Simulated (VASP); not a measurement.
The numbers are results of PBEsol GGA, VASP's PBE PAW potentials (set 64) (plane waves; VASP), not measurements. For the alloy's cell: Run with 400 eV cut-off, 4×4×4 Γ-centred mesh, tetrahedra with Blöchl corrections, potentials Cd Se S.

```tsv
end member	E (eV/atom)	V (Å³/atom)	gap (eV)
CdS (zinc blende)	-3.4060	24.72	1.01
CdSe (zinc blende)	-3.0875	28.09	0.48
```

An ordered cell with a fraction 0.50 of the second end member relaxes to

Space group P-4m2 (No. 115); a = 4.2067 Å, b = 4.2067 Å, c = 5.9461 Å, α = 90.00°, β = 90.00°, γ = 90.00°

```json
[
 {"atom": "Cd", "site": "2g", "symmetry": "2mm.", "x": "0.0000", "y": "0.5000", "z": "0.2380"},
 {"atom": "Se", "site": "1c", "symmetry": "-4m2", "x": "0.5000", "y": "0.5000", "z": "0.5000"},
 {"atom": "S", "site": "1a", "symmetry": "-4m2", "x": "0.0000", "y": "0.0000", "z": "0.0000"}
]
```
(The calculation used a cell of 8 atoms; values per cell refer to that cell.)

### Question
Estimate the mixing energy, the deviation from a linear volume and the gap.

### Answer
Its energy is -3.2406 eV/atom, so the mixing energy is 6 meV/atom. The volume of 26.31 Å³/atom lies -0.4 % from the linear mean. The cell is gapped, 0.70 eV.
